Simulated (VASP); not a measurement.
A VASP calculation is set up with these files.

File POSCAR:
```
BN
1
    0.0000000000     1.8075000000     1.8075000000
    1.8075000000     0.0000000000     1.8075000000
    1.8075000000     1.8075000000     0.0000000000
B N
1 1
Direct
  0.0000000000   0.0000000000   0.0000000000
  0.2500000000   0.2500000000   0.2500000000
```

**KPOINTS**
```
Automatic mesh
0
Gamma
9 9 9
0 0 0
```

**INCAR**
```
SYSTEM = BN
PREC = Accurate
ENCUT = 520
EDIFF = 1E-6
NELM = 100
ALGO = Normal
LREAL = .FALSE.
LASPH = .TRUE.
ISMEAR = 0
SIGMA = 0.05
LWAVE = .FALSE.
LCHARG = .FALSE.
ISIF = 2
METAGGA = R2SCAN
LEPSILON = .TRUE.
```

POTCAR, in this order: B N (PBE.64 set). Program: vasp_std.

VASP stops with an error on these files.

Task: From the input files, say what went wrong and how it is fixed.

Result: The cause: LEPSILON was set with a meta-GGA. VASP stops with an error: You have switched on METAGGA and linear-response routines. This combination is currently not supported. If you have selected LEPSILON=.TRUE., you can try using LCALCEPS=.TRUE. instead. In all other cases, VASP will stop. SOOO sorry... ----> I REFUSE TO CONTINUE WITH THIS SICK JOB ... BYE!!! <---- To mend it, use a GGA with LEPSILON, or finite fields (LCALCEPS) with the meta-GGA. The plain static run on this cell (PBE GGA, plane waves, VASP's PBE PAW potentials (set 64)) converges, and its OSZICAR ends with
```
   1 F= -.17449758E+02 E0= -.17449758E+02  d E =-.147828E-12
```

The compound is BN in the zinc blende structure. The cell was not relaxed at this level.
